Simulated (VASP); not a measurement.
# HoSb (zincblende type) (F-43m) in VASP: relaxation of cell and atoms with PBE

Aim: the relaxation of cell and atoms of HoSb (zincblende type) with PBE.

All numbers are computed with VASP 6.6.1; they aren't measurements. Logs are shortened: lines on timing, memory, paths and dates and some standing lists are left out, and cuts for length are marked.

**1. The cell of the first run**

Symmetry: F-43m, No. 216, cubic system. The conventional cell has a = 6.439 Å, b = 6.439 Å, c = 6.439 Å, α = 90.00°, β = 90.00°, γ = 90.00°. Within 3.7 Å of Ho (site symmetry -43m) lie 4 Sb at 2.79 Å. Within 3.7 Å of Sb (site symmetry -43m) lie 4 Ho at 2.79 Å.

**2. Relaxation of cell and atoms, PBE, collinear spin, ferromagnetic start**

INCAR reads:

```
SYSTEM = HoSb
PREC = Accurate ; ENCUT = 600
EDIFF = 1E-6 ; ISMEAR = -1
SIGMA = 0.03 ; LREAL = .False.
LASPH = .True. ; NELM = 150
ALGO = Normal ; ISIF = 3
LWAVE = .False. ; LCHARG = .False.
ISPIN = 2 ; MAGMOM = 4 0
LORBIT = 11 ; LMAXMIX = 6
GGA = PE ; IBRION = 2
NSW = 100 ; EDIFFG = -0.005
```

KPOINTS reads:

```
regular mesh
0
Gamma
  11 11 11
  0 0 0
```

POSCAR reads:

```
HoSb
1.0
    0.0000000000      3.2195088072      3.2195088072
    3.2195088072      0.0000000000      3.2195088072
    3.2195088072      3.2195088072      0.0000000000
Ho Sb
1 1
Direct
    0.0000000000      0.0000000000      0.0000000000
    0.2500000000      0.2500000000      0.2500000000
```

Potentials or basis: VASP PAW PBE potentials, release 64 (Ho, Sb).

The run is started by

```console
$ cat potpaw_PBE.64/Ho/POTCAR potpaw_PBE.64/Sb/POTCAR > POTCAR
$ mpirun -np 1 vasp_std > vasp.out
```

OUTCAR:

```text
SYSTEM = HoSb
   PREC = Accurate
   ENCUT = 600
   EDIFF = 1E-6
   ISMEAR = -1
   LREAL = .False.
   LASPH = .True.
   NELM = 150
   ISIF = 3
   ISPIN = 2
   LORBIT = 11
   GGA = PE
   IBRION = 2
   NSW = 100
   EDIFFG = -0.005

 ion  position               nearest neighbor table
   1  0.000  0.000  0.000-   2 2.79   2 2.79   2 2.79   2 2.79
   2  0.250  0.250  0.250-   1 2.79   1 2.79   1 2.79   1 2.79

  LATTYP: Found a face centered cubic cell.
 ALAT       =     6.4390176144

  Lattice vectors:

 A1 = (   0.0000000000,   3.2195088072,   3.2195088072)
 A2 = (   3.2195088072,   0.0000000000,   3.2195088072)
 A3 = (   3.2195088072,   3.2195088072,   0.0000000000)

Analysis of symmetry for initial positions (statically):
=====================================================================
 Subroutine PRICEL returns:
 Original cell was already a primitive cell.

 Routine SETGRP: Setting up the symmetry group for a
 face centered cubic supercell.

 Subroutine GETGRP returns: Found 24 space group operations
 (whereof 24 operations were pure point group operations)
 out of a pool of 48 trial point group operations.

The static configuration has the point symmetry T_d .

Analysis of symmetry for dynamics (positions and initial velocities):
=====================================================================
 Subroutine PRICEL returns:
 Original cell was already a primitive cell.

 Routine SETGRP: Setting up the symmetry group for a
 face centered cubic supercell.

 Subroutine GETGRP returns: Found 24 space group operations
 (whereof 24 operations were pure point group operations)
 out of a pool of 48 trial point group operations.

The dynamic configuration has the point symmetry T_d .

Analysis of structural, dynamic, and magnetic symmetry:
=====================================================================
 Subroutine PRICEL returns:
 Original cell was already a primitive cell.

 Routine SETGRP: Setting up the symmetry group for a
 face centered cubic supercell.

 Subroutine GETGRP returns: Found 24 space group operations
 (whereof 24 operations were pure point group operations)
 out of a pool of 48 trial point group operations.

The overall configuration has the point symmetry T_d .

 Subroutine INISYM returns: Found 24 space group operations
 (whereof 24 operations are pure point group operations),
 and found     1 'primitive' translations

[... 108 lines left out ...]
   EFERMI =   0.00;   METHOD = LEGACY
   ISMEAR =    -1;   SIGMA  =   0.03  broadening in eV -4-tet -1-fermi 0-gaus
   EFERMI_NEDOS =   21; number of points for ismear=-14 and -15
   IALGO  =     38    algorithm
   IMIX   =      4    mixing-type and parameters
     AMIX     =   0.40;   BMIX     =  1.00
     AMIX_MAG =   1.60;   BMIX_MAG =  1.00
  volume/ion in A,a.u.               =      33.37       225.20
  Fermi-wavevector in a.u.,A,eV,Ry     =   1.195638  2.259428 19.450208  1.429550
  Thomas-Fermi vector in A             =   2.331598
   LORBIT       =     11    0 simple, 1 ext, 2 COOP (PROOUT), +10 PAW based schemes
   GGA     = PE    functional components
   LHFCALC =     F    Hartree Fock is set to
   AEXX    =    0.0000 exact exchange contribution
   IVDW    =     0    specifies the selected vdW correction
   LEPSILON=     F    determine dielectric tensor
   LRPA    =     F    only Hartree local field effects (RPA)
 conjugate gradient relaxation of ions
 spin polarized calculation
  energy-cutoff  :      600.00
  volume of cell :       66.74
 maximum number of plane-waves:      2247
   NGX = 19   NGY = 19   NGZ = 19

--------------------------------------- Ionic step        1  -------------------------------------------

 number of electron      26.0000008 magnetization       3.9964979

 Free energy of the ion-electron system (eV)
  ---------------------------------------------------
  ext. energy  EPLUGINS =         0.00000000
  ---------------------------------------------------
  free energy    TOTEN  =       -10.85190685 eV

  energy without entropy =      -10.81932074  energy(sigma->0) =      -10.83561379

------------------------ aborting loop because EDIFF is reached ----------------------------------------

  FORCE on cell =-STRESS in cart. coord.  units (eV):
  Direction    XX          YY          ZZ          XY          YZ          ZX
  --------------------------------------------------------------------------------------
  -------------------------------------------------------------------------------------
  Total        5.5284152      5.5284152      5.5284152      0.0000000     -0.0000000      0.0000000
  in kB      132.7126708    132.7126708    132.7126708      0.0000000     -0.0000000      0.0000000
  external PRESSURE =     132.7126708 kB  Pullay stress =       0.0000000 kB
[... 99 lines left out ...]
--------------------------------------- Ionic step        4  -------------------------------------------

 number of electron      25.9999979 magnetization       3.9991036

 Free energy of the ion-electron system (eV)
  ---------------------------------------------------
  ext. energy  EPLUGINS =         0.00000000
  ---------------------------------------------------
  free energy    TOTEN  =       -11.54239578 eV

  energy without entropy =      -11.51113766  energy(sigma->0) =      -11.52676672

 E-fermi :   1.2992     XC(G=0):  -8.0003

 val. band max:        1.2991744831   @ k =  -0.3636   0.4545   0.1818
 cond. band min:       1.3002167965   @ k =   0.4545   0.0909   0.0000
 fundamental gap:      0.0010423134
 Fermi energy:         1.2992247205

 spin component 1

 k-point     1 :       0.0000    0.0000    0.0000
  band No.  band energies     occupation
      1     -46.7698      1.00000
      2     -21.6956      1.00000
      3     -21.6956      1.00000
      4     -21.6956      1.00000
      5      -6.9166      1.00000
      6      -1.7384      1.00000
[... 517 lines left out ...]
     18       5.0170      0.00000
     19       5.7401      0.00000

 [... further k-points ...]

 spin component 2

 k-point     1 :       0.0000    0.0000    0.0000
  band No.  band energies     occupation
      1     -45.1411      1.00000
      2     -20.5308      1.00000
      3     -20.5308      1.00000
      4     -20.5308      1.00000
      5      -6.7256      1.00000
      6       0.7254      1.00000
[... 548 lines left out ...]
  FREE ENERGIE OF THE ION-ELECTRON SYSTEM (eV)
  ---------------------------------------------------
  free  energy   TOTEN  =       -11.5423957825 eV

  energy  without entropy=      -11.5111376626  energy(sigma->0) =      -11.52676672

 reached required accuracy - stopping structural energy minimisation

 total charge

# of ion       s       p       d       f       tot
--------------------------------------------------
    1        2.080   5.729   0.358  10.295  18.463
    2        1.127   1.411   0.005   0.000   2.543
--------------------------------------------------
tot          3.208   7.140   0.362  10.295  21.006

 magnetization (x)

# of ion       s       p       d       f       tot
--------------------------------------------------
    1        0.004  -0.021   0.056   3.548   3.587
    2       -0.003   0.115   0.000   0.000   0.112
--------------------------------------------------
tot          0.001   0.093   0.057   3.548   3.700
```

OSZICAR:

```text
N       E                     dE             d eps       ncg     rms          rms(c)
DAV:   1     0.169520741389E+03    0.16952E+03   -0.10502E+04  5217   0.692E+03
DAV:   2     0.231379044238E+02   -0.14638E+03   -0.13775E+03  5768   0.496E+02
DAV:   3    -0.733466528737E+01   -0.30473E+02   -0.29344E+02  6169   0.156E+02
DAV:   4    -0.100877932196E+02   -0.27531E+01   -0.27141E+01  7864   0.370E+01
[... 206 lines left out ...]
DAV:  11    -0.115423888981E+02    0.51196E-04   -0.17892E-04  8317   0.210E-01    0.230E-01
DAV:  12    -0.115423854629E+02    0.34352E-05   -0.30617E-04  7120   0.245E-01    0.843E-02
DAV:  13    -0.115423971972E+02   -0.11734E-04   -0.71232E-05  7109   0.775E-02    0.788E-02
DAV:  14    -0.115423954654E+02    0.17318E-05   -0.12448E-05  6474   0.339E-02    0.579E-02
DAV:  15    -0.115423957825E+02   -0.31712E-06   -0.58514E-06  5934   0.267E-02
   4 F= -.11542396E+02 E0= -.11526767E+02  d E =-.690489E+00  mag=     3.9989
```

Run time: 24 min. Hardware: 1 thread of Intel Xeon 6975P-C (Granite Rapids), shared host; peak memory 0.41 GiB.

Results:

```
Free energy                                           : -11.5424 eV
Relaxed volume                                        : 43.83 Å³/atom
Relaxed cell                                          : a = 4.986 Å, b = 4.986 Å, c = 4.986 Å, α = 60.00°, β = 60.00°, γ = 60.00°
Space group after relaxing (to 0.1 Å)                 : F-43m (No. 216)
Energy gained by relaxing                             : 345.2 meV/atom
Ionic steps                                           : 4
Pressure after relaxing                               : 0.0 GPa
Band gap on the k mesh                                : zero (filled and empty bands overlap)
Net moment                                            : 4.00 μB per cell
Site moments                                          : Ho +3.59; Sb +0.11 μB
Valence electrons inside the program's atomic spheres : Ho 18.46; Sb 2.54
```

Step by step:
| step | energy change (eV) | largest force (eV/Å) | pressure (GPa) | volume (Å³) |
| --- | --- | --- | --- | --- |
| 1 | 0.0000 | 0.0000 | 13.27 | 66.74 |
| 2 | -0.6114 | 0.0000 | -2.43 | 97.16 |
| 3 | -0.6904 | 0.0000 | 0.11 | 87.22 |
| 4 | -0.6905 | 0.0000 | 0.00 | 87.67 |

Final structure:
```xyz
2
Lattice="0.0000 3.5259 3.5259 3.5259 0.0000 3.5259 3.5259 3.5259 0.0000" Properties=species:S:1:pos:R:3 pbc="T T T"
Ho    3.5259    3.5259    7.0518
Sb    1.7629    1.7629    1.7629
```

Levels at points of the mesh, in eV from the Fermi level:
Spin up:
```tsv
k point	band 11	band 12	band 13	band 14	band 15	band 16	band 17	band 18	band 19
(0.00, 0.00, 0.00)	-2.30	-2.15	-0.59	-0.59	-0.59	2.40	3.11	3.11	6.21
```
Spin down:
```tsv
k point	band 8	band 9	band 10	band 11	band 12	band 13	band 14	band 15
(0.00, 0.00, 0.00)	-0.52	-0.52	0.04	0.04	0.04	0.89	0.89	0.89
```

Caveat: the magnetic or orbital state may not be the lowest; the volume moved by over 15 % at a fixed basis, so the end points are rough; spin-orbit coupling is left out, which moves the levels of the heavy elements; semilocal functionals describe open f shells poorly, which spoils levels, moments and volumes.
